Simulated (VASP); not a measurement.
Method: PBEsol GGA, VASP's PBE PAW potentials (set 64) (plane waves; VASP 6.6.1).

VASP input:

### POSCAR
```
NaBi
1
    3.3370960000     0.0000000000     0.0000000000
    0.0000000000     3.3370960000     0.0000000000
    0.0000000000     0.0000000000     4.7697970000
Na Bi
1 1
Direct
  0.5000000000   0.5000000000   0.5000000000
  0.0000000000   0.0000000000   0.0000000000
```

INCAR:
```
SYSTEM  =  NaBi
PREC  =  Accurate; ENCUT  =  300; LREAL  =  .FALSE.
LASPH  =  .TRUE.
EDIFF  =  1E-6; NELM  =  100; ALGO  =  Normal
LMAXMIX  =  4
ISMEAR  =  -1; SIGMA  =  0.1
GGA  =  PS
ISIF  =  2
LWAVE  =  .FALSE.; LCHARG  =  .FALSE.
```

KPOINTS:
```
Automatic mesh
0
Gamma
10 10 7
0 0 0
```

POTCAR, in this order: Na_pv Bi_d (PBE.64 set). Program: vasp_std.

What VASP printed:

### OSZICAR
```
       N       E                     dE             d eps       ncg     rms          rms(c)
DAV:   1     0.158642938445E+03    0.15864E+03   -0.93980E+03  2536   0.123E+03
DAV:   2     0.276470575339E+01   -0.15588E+03   -0.15473E+03  2667   0.356E+02
DAV:   3    -0.620919982078E+01   -0.89739E+01   -0.89435E+01  3164   0.105E+02
DAV:   4    -0.637165222301E+01   -0.16245E+00   -0.16243E+00  2976   0.154E+01
DAV:   5    -0.637776854569E+01   -0.61163E-02   -0.61162E-02  3657   0.234E+00    0.100E+00
DAV:   6    -0.634867468228E+01    0.29094E-01   -0.20588E-02  3177   0.228E+00    0.577E-01
DAV:   7    -0.633372690418E+01    0.14948E-01   -0.29826E-02  3059   0.231E+00    0.140E-01
DAV:   8    -0.633364081913E+01    0.86085E-04   -0.27210E-03  2975   0.765E-01    0.307E-02
DAV:   9    -0.633362447224E+01    0.16347E-04   -0.13844E-04  3241   0.182E-01    0.108E-02
DAV:  10    -0.633362421848E+01    0.25376E-06   -0.95250E-06  3350   0.337E-02
   1 F= -.63336242E+01 E0= -.63206210E+01  d E =-.260065E-01
```

OUTCAR:
```
------------------------ aborting loop because EDIFF is reached ----------------------------------------
  FORCE on cell =-STRESS in cart. coord.  units (eV):
  Direction    XX          YY          ZZ          XY          YZ          ZX
  --------------------------------------------------------------------------------------
  Total        0.5733056      0.5733056      0.3495171      0.0000000      0.0000000      0.0000000
  in kB       17.2925674     17.2925674     10.5424552      0.0000000      0.0000000      0.0000000
  external PRESSURE =      15.0425300 kB  Pullay stress =       0.0000000 kB
  volume of cell :       53.12
      direct lattice vectors                 reciprocal lattice vectors
     3.337096000  0.000000000  0.000000000     0.299661742  0.000000000  0.000000000
     0.000000000  3.337096000  0.000000000     0.000000000  0.299661742  0.000000000
     0.000000000  0.000000000  4.769797000     0.000000000  0.000000000  0.209652528
  FREE ENERGIE OF THE ION-ELECTRON SYSTEM (eV)
  ---------------------------------------------------
  free  energy   TOTEN  =        -6.3336242185 eV

  energy  without entropy=       -6.3076176924  energy(sigma->0) =       -6.32062096
```
(Selected blocks of OUTCAR.)

OUTCAR:
```
 val. band max:        4.9992969354   @ k =   0.2000   0.1000   0.4286

 cond. band min:       5.0535410736   @ k =   0.3000   0.3000   0.0000


 Fermi energy:         5.0068599270

 k-point     1 :       0.0000    0.0000    0.0000
  band No.  band energies     occupation
      1     -19.1289      2.00000
      2     -19.1143      2.00000
      3     -19.1143      2.00000
      4     -17.4939      2.00000
      5     -17.2912      2.00000
      6     -17.2443      2.00000
      7     -17.2136      2.00000
      8     -17.2136      2.00000
      9      -7.0986      2.00000
     10       2.9997      2.00000
     11       5.6125      0.00467
     12       8.2855      0.00000
     13       8.2855      0.00000
     14      11.6366      0.00000
     15      12.0446      0.00000

 k-point     2 :       0.1000    0.0000    0.0000
  band No.  band energies     occupation
      1     -19.1286      2.00000
      2     -19.1206      2.00000
      3     -19.1138      2.00000
      4     -17.4782      2.00000
      5     -17.2837      2.00000
      6     -17.2506      2.00000
      7     -17.2207      2.00000
      8     -17.2132      2.00000
      9      -6.9819      2.00000
     10       3.1231      2.00000
     11       5.6613      0.00287
     12       6.9219      0.00000
     13       8.4145      0.00000
     14      11.9376      0.00000
     15      13.4099      0.00000

 k-point     3 :       0.2000    0.0000    0.0000
  band No.  band energies     occupation
      1     -19.1370      2.00000
      2     -19.1276      2.00000
      3     -19.1126      2.00000
      4     -17.4425      2.00000
      5     -17.2672      2.00000
      6     -17.2593      2.00000
      7     -17.2388      2.00000
      8     -17.2116      2.00000
      9      -6.6431      2.00000
     10       3.4766      2.00000
     11       4.4663      1.99105
     12       6.3034      0.00000
     13       8.7789      0.00000
     14      12.1938      0.00000
     15      13.2221      0.00000
...
```

At this cut-off the stress carries a Pulay error, which pulls relaxed volumes low. Unless said otherwise, spin-orbit coupling is left out, though it shifts the bands of the heavy elements here.

The structure comes from a computed database's NaBi entry (P4/mmm); how it stands against other phases isn't given here. The cell was not relaxed at this level, and its volume differs by -5.9 % from the start's.
